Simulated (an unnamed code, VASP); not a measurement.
## Cross-check of SnSe2 between VASP and the unnamed code

One calculation is typed for both programs; each brings its own data sets. How far apart do they land? The cell is taken from a series of runs on this material, whose earlier steps may have relaxed, scaled, displaced or heated it; both programs get it as it stands.

Method: plane waves, with VASP 6.6.1 beside it; PBEsol, in the unnamed code.

### Step 1. The structure

The cell holds 3 atoms: 1 Sn and 2 Se. Its edges and angles: a = 3.800 Å, b = 3.800 Å, c = 20.000 Å, α = 90.0°, β = 90.0°, γ = 120.0°. Vacuum lies along c.

### Step 2. VASP: single point, PBEsol

With cell and atoms fixed, the geometry can't cause a difference; cores, projectors, grids and the points listed under the comparison can.

Lines of VASP's logs that name or quote its potential files are left out.

Contents of INCAR:

```
SYSTEM = SnSe2
PREC = Accurate
ENCUT = 400
EDIFF = 1E-06
NELM = 120
ISMEAR = 0
SIGMA = 0.1
LREAL = .FALSE.
ALGO = Normal
GGA = PS
NBANDS = 19
LORBIT = 11
LWAVE = .FALSE.
LCHARG = .FALSE.
ISIF = 2
LDIPOL = .TRUE.
IDIPOL = 3
DIPOL = 0.5 0.5 0.5
LVHAR = .TRUE.
LASPH = .TRUE.
GGA_COMPAT = .FALSE.
EFERMI = MIDGAP
NELMDL = -8
```

Contents of POSCAR:

```
SnSe2
1.0
    3.8000000000      0.0000000000      0.0000000000
   -1.9000000000      3.2909000000      0.0000000000
    0.0000000000      0.0000000000     20.0000000000
Sn Se
1 2
Direct
    0.0000000000      0.0000000000      0.5000000000
    0.3333333333      0.6666666667      0.5765900000
    0.6666666667      0.3333333333      0.4234100000
```

Contents of KPOINTS:

```
Automatic mesh
0
Gamma
6 6 1
0 0 0
```

PAW data sets: Sn_d and Se (PBE family, release 64).

On the command line:

```sh
$ mpirun -np 1 vasp_std
```

Numbers of over 12 decimals in the logs are rounded to 6 here.

What it wrote:

```text
[banner, memory and clock lines left out]
running    1 mpi-ranks, on    1 nodes
 distrk:  each k-point on    1 cores,    1 groups
 distr:  one band on    1 cores,    1 groups

 POSCAR found type information on POSCAR SnSe
 POSCAR found :  2 types and       3 ions
|                                                                             |
|               ----> ADVICE to this user running VASP <----                  |
|                                                                             |
|     You enforced a specific xc type in the INCAR file but a different       |
|     [... a line on the potential file left out ...]
|     I HOPE YOU KNOW WHAT YOU ARE DOING!                                     |
|                                                                             |

 LDA part: xc-table for (Slater+PW92), standard interpolation
 POSCAR, INCAR and KPOINTS ok, starting setup
 FFT: planning ... GRIDC
 FFT: planning ... GRID_SOFT
 FFT: planning ... GRID
 WAVECAR not read
 entering main loop
       N       E                     dE             d eps       ncg     rms          rms(c)
DAV:   1     0.163184805100E+03    0.16318E+03   -0.10299E+04   314   0.928E+02
DAV:   2     0.379848377020E+01   -0.15939E+03   -0.15649E+03   342   0.223E+02
DAV:   3    -0.127804293728E+02   -0.16579E+02   -0.16530E+02   339   0.888E+01
DAV:   4    -0.131778618756E+02   -0.39743E+00   -0.39709E+00   331   0.157E+01
DAV:   5    -0.131883048967E+02   -0.10443E-01   -0.10443E-01   365   0.249E+00
DAV:   6    -0.131886379155E+02   -0.33302E-03   -0.33302E-03   371   0.375E-01
DAV:   7    -0.131886514589E+02   -0.13543E-04   -0.13543E-04   389   0.557E-02
DAV:   8    -0.131886515748E+02   -0.11591E-06   -0.11589E-06   328   0.637E-03    0.517E+00
DAV:   9    -0.129178189191E+02    0.27083E+00   -0.50743E-01   408   0.825E+00    0.329E+00
DAV:  10    -0.128830342643E+02    0.34785E-01   -0.24229E-01   349   0.366E+00    0.483E-01
DAV:  11    -0.128782685992E+02    0.47657E-02   -0.27800E-02   360   0.189E+00    0.276E-01
DAV:  12    -0.128783150061E+02   -0.46407E-04   -0.23166E-03   307   0.298E-01    0.557E-02
DAV:  13    -0.128782871428E+02    0.27863E-04   -0.15649E-04   371   0.123E-01    0.285E-02
DAV:  14    -0.128782655552E+02    0.21588E-04   -0.10993E-04   320   0.529E-02    0.119E-02
DAV:  15    -0.128782744843E+02   -0.89290E-05   -0.10027E-05   339   0.147E-02    0.100E-02
DAV:  16    -0.128783273641E+02   -0.52880E-04   -0.31235E-05   308   0.175E-02    0.498E-03
DAV:  17    -0.128783907630E+02   -0.63399E-04   -0.53298E-06   248   0.759E-03    0.444E-03
DAV:  18    -0.128784176675E+02   -0.26905E-04   -0.15010E-06   259   0.664E-03    0.191E-03
DAV:  19    -0.128784296963E+02   -0.12029E-04   -0.54375E-07   260   0.291E-03    0.127E-03
DAV:  20    -0.128784302205E+02   -0.52424E-06   -0.25895E-07   291   0.187E-03
   1 F= -.12878430E+02 E0= -.12878430E+02  d E =-.390503E-10
```

OUTCAR, selected parts (step 2):

```text
ion  position               nearest neighbor table
   1  0.000  0.000  0.500-   2 2.68   3 2.68   3 2.68   2 2.68   3 2.68   2 2.68
   2  0.333  0.667  0.577-   1 2.68   1 2.68   1 2.68
   3  0.667  0.333  0.423-   1 2.68   1 2.68   1 2.68

  LATTYP: Found a hexagonal cell.
 ALAT       =     3.8000000000
 C/A-ratio  =     5.2631578947

 Subroutine GETGRP returns: Found 12 space group operations
 (whereof 12 operations were pure point group operations)

The static configuration has the point symmetry D_3d.

 Found      7 irreducible k-points:

   k-points           NKPTS =      7   k-points in BZ     NKDIM =      7   number of bands    NBANDS=     19

   dimension x,y,z NGX =    28 NGY =   28 NGZ =  140
   dimension x,y,z NGXF=    56 NGYF=   56 NGZF=  280

   ENCUT  =  400.0 eV  29.40 Ry    5.42 a.u.   6.20  6.20 32.61*2*pi/ulx,y,z

   NELECT =      26.0000    total number of electrons

 k-points in reciprocal lattice and weights: Automatic mesh
   0.00000000  0.00000000  0.00000000       0.028
   0.16666667 -0.00000000  0.00000000       0.167
   0.33333333  0.00000000  0.00000000       0.167
   0.50000000  0.00000000  0.00000000       0.083
   0.16666667  0.16666667  0.00000000       0.167
   0.33333333  0.16666667  0.00000000       0.333
   0.33333333  0.33333333  0.00000000       0.056

 dipolmoment           0.000000      0.000000     -0.000000 electrons x Angstroem

 average (electrostatic) potential at core
       1-109.4078       2 -60.1689       3 -60.1689

 E-fermi :  -2.5606

 k-point     1 :       0.0000    0.0000    0.0000
  band No.  band energies     occupation
    ...
      9      -4.0070      2.00000
     10      -3.5584      2.00000
     11      -3.5584      2.00000
     12      -3.1164      2.00000
     13      -3.1164      2.00000
     14      -1.2701      0.00000
     15      -0.0076      0.00000
     16       1.6343      0.00000
     17       1.6343      0.00000
     18       2.6905      0.00000
    ...

 k-point     2 :       0.1667   -0.0000    0.0000
  band No.  band energies     occupation
    ...
      9      -5.3527      2.00000
     10      -4.2895      2.00000
     11      -4.2734      2.00000
     12      -3.8635      2.00000
     13      -3.0045      2.00000
     14      -0.5735      0.00000
     15       0.8789      0.00000
     16       2.0384      0.00000
     17       2.2676      0.00000
     18       3.0129      0.00000
    ...

 k-point     3 :       0.3333    0.0000    0.0000
  band No.  band energies     occupation
    ...
      9      -6.9823      2.00000
     10      -5.2820      2.00000
     11      -5.1248      2.00000
     12      -3.6426      2.00000
     13      -3.1959      2.00000
     14      -1.5838      0.00000
     15       1.2600      0.00000
     16       2.5273      0.00000
     17       2.9717      0.00000
     18       3.5238      0.00000
    ...

  Total        0.9136468      0.9136487      1.7583106     -0.0000000      0.0000000      0.0000000
  in kB        5.8527588      5.8527712     11.2636178     -0.0000000      0.0000000      0.0000000
  external PRESSURE =       7.6563826 kB  Pullay stress =       0.0000000 kB

  energy-cutoff  :      400.00
  volume of cell :      250.11
      direct lattice vectors                 reciprocal lattice vectors
     3.800000000  0.000000000  0.000000000     0.263157895  0.151934121  0.000000000
    -1.900000000  3.290900000  0.000000000     0.000000000  0.303868243  0.000000000
     0.000000000  0.000000000 20.000000000     0.000000000  0.000000000  0.050000000

 POSITION                                       TOTAL-FORCE (eV/Angst)
 -----------------------------------------------------------------------------------
      0.00000      0.00000     10.00000         0.000000      0.000000      0.000000
     -0.00000      2.19393     11.53180         0.000000      0.000000      0.584506
      1.90000      1.09697      8.46820        -0.000000     -0.000000     -0.584506
 -----------------------------------------------------------------------------------
    total drift:                               -0.000000      0.000000      0.000000

  FREE ENERGIE OF THE ION-ELECTRON SYSTEM (eV)
  ---------------------------------------------------
  free  energy   TOTEN  =       -12.8784302205 eV

  energy  without entropy=      -12.8784302205  energy(sigma->0) =      -12.87843022

 vacuum level on the upper side and lower side of the slab         3.094         3.094

 total charge
# of ion       s       p       d       tot
------------------------------------------
    1        1.046   1.074  10.121  12.241
    2        1.482   2.329   0.028   3.839
    3        1.482   2.329   0.028   3.839
--------------------------------------------------
tot          4.010   5.733  10.178  19.920

[... 3 further parts left out ...]
```

The run ends at a pressure of 0.77 GPa, with forces up to 0.58 eV/Å.

### Step 3. The unnamed code: single point, PBEsol

The unnamed code runs on its default PAW (the set named soft_2) files.

The same cell, functional, mesh and smearing now go to the unnamed code, which takes its cutoff from its data sets.

Contents of input.yaml:

```yaml
crystal:
  lattice:
    - [3.8, 0.0, 0.0]
    - [-1.9, 3.2909, 0.0]
    - [0.0, 0.0, 20.0]
  atoms:
    - { symbol: Sn, position: [0.0, 0.0, 0.5] }
    - { symbol: Se, position: [0.333333, 0.666667, 0.57659] }
    - { symbol: Se, position: [0.666667, 0.333333, 0.42341] }
  periodic: [true, true, false]
kpoints:
  mp_grid: { grid: [6, 6, 1] }
hamiltonian:
  xc: pbesol
scf:
  occupations: { method: gaussian, width: 0.1 }
output:
  forces: true
  stress: true
  eigenvalues: true
```

On the command line:

```sh
$ dft run input.yaml --threads 8 --pin off --max-ram 14336MiB --backend cpu --events-out ev --progress --plain --runs-dir out
```

What it wrote:

```text
Warning: crystal.periodic: the lattice vector that does not repeat stood 0.000° off the slab's normal, 20.000 Å along it as the deck builds it. The run solves the slab on a vector along the normal, 29.927 Å long, with every atom where it was (on the deck's vector they left 16.94 Å outside them, and the widest stretch free of ions among them is 1.53 Å). A fractional position that the run reports is one of the run's ce [...]
Warning: the atoms were moved onto the symmetric positions of the space group found under crystal.symmetry.tolerance 1.0e-5 (fractional; no operation is sought that the atoms, as they stand in a round, miss by more than twice it, and no atom is moved by as much as it), and the run uses the moved positions. Before a round's move an operation carried an atom to 3.80e-6 Å from where it should land, the largest such dist [...]
crystal.periodic: the lattice vector that does not repeat stood 0.000° off the slab's normal, 20.000 Å along it as the deck builds it. The run solves the slab on a vector along the normal, 29.927 Å long, with every atom where it was (on the deck's vector they left 16.94 Å outside them, and the widest stretch free of ions among them is 1.53 Å). A fractional position that the run reports is one of the run's cell, which [...]
Engine: dft, aarch64-unknown-linux-gnu
Pseudopotentials: kind: paw
Pseudopotential: Sn, paw, valence charge 14, recommended cutoff 420 eV (normal), Sn.paw
Pseudopotential: Se, paw, valence charge 16, recommended cutoff 420 eV (normal), Se.paw
Functional definition: PBEsol
  exchange = pbesol_x
  correlation = pbesol_c
Crystal: 3 atoms, lattice volume = 374.252 Å³
Basis set: ecut = 420 eV, 7301 PW (Γ), exchange–correlation on 54×54×432 points (8 copies of the dense FFT grid, shifted against one another)
Bands: 28, of which v1, the nominal top of the filled ones, is band 23 counted from 1 (22 counted from 0)
Symmetry: 12 space group operations
Space group: P-3m1 (ITA 164), of the structure as read, at distance tolerance 7.2e-5 Å
k-points: 7 of 36
Non-local potential: Sn, projectors of the file, l = 0: 2, l = 1: 2, l = 2: 2, l = 3: 2
Non-local potential: Se, projectors of the file, l = 0: 2, l = 1: 2, l = 2: 3, l = 3: 1
PAW form: soft (Blöchl's): semilocal exchange-correlation on the pseudo side does not see the compensation charge
PAW frozen core: Sn, regenerated for the run's functional, and the local potential with it (the file was generated under x = pbe(κ = 0.804, μ = 0.219515), c = pbe(β = 0.066725))
PAW frozen core: Se, regenerated for the run's functional, and the local potential with it (the file was generated under x = pbe(κ = 0.804, μ = 0.219515), c = pbe(β = 0.066725))
PAW one-centre angular grid: Sn, 590 points (default); XC on 64 Gauss nodes
PAW one-centre angular grid: Se, 590 points (default); XC on 64 Gauss nodes
Initial density: superposition of atomic densities (neutral atoms: chi_scale 0, normalization atom), corrected by the library's trained network
Initial wavefunctions: pseudopotential atomic-orbital guess
Functional: x = pbesol(κ = 0.804, μ = 0.123457), c = pbesol(β = 0.046)
SCF iter   1: F=—  HF=-16799.120053 eV  |F-HF|=—  |Δ(HF+E_count)|=         —  Δρ=1.17e-3  dr2=5.07e-3  ethr=1.77e-3  ⟨swp⟩=14.4  Hψ=1372  notcnv=0
preconditioner: auto → Resta (q_TF=auto, 1.924 Å⁻¹)  ε∞=1.6  [insulator: Δε(μ)=0.877 eV  Ē_g=9.895 eV  σ=0.100 eV  W_gap=1.00  n_scr=36 (ndim 8)  ℏωp=7.7 eV  f_vac=0.776  D(μ)=0.00/eV (n_scr^D=0)  ε∞_Penn≈1.6  vacuum switching on, ρ_ref=7.1e-3 e/Å³]
SCF iter   2: F=—  HF=-16799.117386 eV  |F-HF|=—  |Δ(HF+E_count)|=   2.67e-3  Δρ=5.21e-4  dr2=8.51e-4  ethr=1.10e-5  ⟨swp⟩=4.1  Hψ=554  notcnv=0  defer=3
SCF iter   3: F=—  HF=-16799.117849 eV  |F-HF|=—  |Δ(HF+E_count)|=   4.63e-4  Δρ=1.71e-4  dr2=9.24e-5  ethr=1.85e-6  ⟨swp⟩=2.6  Hψ=302  notcnv=0  defer=3
SCF iter   4: F=—  HF=-16799.117937 eV  |F-HF|=—  |Δ(HF+E_count)|=   8.88e-5  Δρ=7.00e-5  dr2=1.05e-5  ethr=2.01e-7  ⟨swp⟩=3.0  Hψ=328  notcnv=0  defer=3
SCF iter   5: F=—  HF=-16799.117959 eV  |F-HF|=—  |Δ(HF+E_count)|=   2.16e-5  Δρ=1.06e-5  dr2=1.10e-6  ethr=2.29e-8  ⟨swp⟩=3.0  Hψ=303  notcnv=0  defer=3
SCF iter   6: F=—  HF=-16799.117959 eV  |F-HF|=—  |Δ(HF+E_count)|=   1.92e-7  Δρ=4.30e-6  dr2=2.08e-7  ethr=2.39e-9  ⟨swp⟩=3.7  Hψ=406  notcnv=0  defer=3
SCF iter   7: F=-16799.117959 eV  HF=-16799.117959 eV  |F-HF|=4.81e-8  |Δ(HF+E_count)|=   4.70e-8  Δρ=1.38e-6  dr2=9.73e-9  ethr=2.17e-10  ⟨swp⟩=15.7  Hψ=999  notcnv=0
SCF 1 converged in 7 iterations: F = -16799.117959 eV  dr2 = 9.73e-9
  greatest PAW one-centre occupation: 1.000 electrons in one spin orbital (limit 2), on the Se atom at site 2 (counted from 0), in its partial waves of l = 2
SCF converged after 7 iterations
Free energy (F): -16799.117959 eV
Harris-Foulkes:  -16799.117959 eV  (|F-HF|=4.81e-8)
Internal energy: -16799.117959 eV  (E = F + TS)
E sigma→0 (E₀):  -16799.117959 eV
Fermi energy:    -5.648077 eV
--- Per-component energies (eV) ---
  E_band       = -1504.347571
  E_kinetic    = 426.732801
  E_local      = -96199.170679  (includes V_loc(G=0)·N_el)
  E_nonlocal   = -1214.634064
  E_hartree    = 47850.760582
  E_xc         = -584.987736
  E_vxc        = -292.275940  (∫ρ·V_xc dr)
  E_paw        = -7805.618236  (= ΣΔE_a)
  E_vpaw       = 73.484583  (= ΣTr[D̂ρ^β])
  E_aug_tail   = -0.001222  (compensation charges beyond the density's cutoff)
  E_ewald      = 40725.498855
  E_core_change = 2.301741  (= ΣΔE_core)
  E_smearing   = -0.000000  (= −TS)
  E_closure    = 0.000000  (closes the sum)
  Σ components = -16799.117959   (vs F -16799.117959, Δ=0.00e0)
--- Forces (eV/Å), atoms counted from 1 ---
  atom   1  Sn     0.00000000    -0.00000000     0.00000000
  atom   2  Se     0.00000000     0.00000000     0.56113184
  atom   3  Se    -0.00000000    -0.00000000    -0.56113184
  max |Σ_I F_I| component: 9.25e-18 eV/Å
--- 2D stress c σ (N/m, compression-positive) ---
        1.118059       0.000000       0.000000
        0.000000       1.118059       0.000000
        0.000000       0.000000       0.000000
  P = ½ c Tr σ = 1.1181 N/m
--- Band table (eV; the first three rows and the last of 7) ---
  k-point 0: bands = [... 19 lower, -6.6489, -6.6489, -6.2094, -6.2094, -4.3585, -3.0937, -1.4508, -1.4508, ... 1 higher]
  k-point 1: bands = [... 19 lower, -7.3784, -7.3645, -6.9570, -6.0980, -3.6651, -2.2080, -1.0514 (-1.0514°), -0.8193, ... 1 higher]
  k-point 2: bands = [... 19 lower, -8.3737, -8.2122, -6.7370, -6.2895, -4.6737, -1.8261, -0.5598, -0.1175, ... 1 higher]
  k-point 6: bands = [... 19 lower, -9.9271, -9.5061, -6.8748, -6.8748, -3.9634, -0.5012, -0.5012, 0.8364, ... 1 higher]
  ° read free of the cell's end (the report's vacuum.weakly_bound_levels)
```

The job ended after 1 s (8 threads of Arm Neoverse V2, shared host; peak memory 0.77 GiB).

### Step 4. Comparison

Known differences besides the potentials themselves: the unnamed code cuts the interaction across the vacuum, VASP repeats the sheet with a dipole correction (LDIPOL); the data sets hold 46 valence electrons in the unnamed code (on its default PAW (the set named soft_2) files) and 26 in VASP; the cutoff is 420 eV in the unnamed code and 400 eV in VASP; the unnamed code makes its cores anew for this functional, VASP keeps those of its PBE data sets. Total energies have different zeros and are not compared.

Both answers:

```csv
quantity,unnamed code,VASP,difference
gap on the k mesh (eV),0.892,0.888,+0.005
```

Forces (eV/Å; atoms numbered as in POSCAR):

```csv
atom,"unnamed code x, y, z","VASP x, y, z"
Sn1,"0.000, 0.000, 0.000","0.000, 0.000, 0.000"
Se2,"0.000, 0.000, 0.561","0.000, 0.000, 0.585"
Se3,"0.000, 0.000, -0.561","0.000, 0.000, -0.585"
```

The forces differ by 11 meV/Å r.m.s., which is 4.0 % of the r.m.s. force of 0.276 eV/Å (both taken over all components). A gap on the mesh is an upper bound, since the band edges may lie between its points. Where the cell holds vacuum, a pressure given here is an average over it and none of the material.

### Step 5. Outcome

- r.m.s. force difference (single point, PBEsol): 4.0 % of the r.m.s. force

In words: The r.m.s. force difference is 4.0 % of the r.m.s. force (single point, PBEsol), beyond the 3 % picked in this series as the mark of a large difference. The data sets hold unlike numbers of valence electrons (46 in the unnamed code and 26 in VASP), so part of the differences may come from the potentials. How closely two codes agree says nothing of how well the functional describes the real material.

[Lines on the potential files, build, host, timing and source positions are cut from VASP's logs without a mark.]

[Logs are printed without paths, hosts, clocks, repeated set-up lines and the standing remarks that a program may print on its own settings, such as how far it seeks lower states.]

[Hosts, paths, dates, database ids (printed as entryN), source tags and the programs' standing remarks are cut or masked in the printed files.]

[VASP runs that did not converge can be left out without a line of their own.]
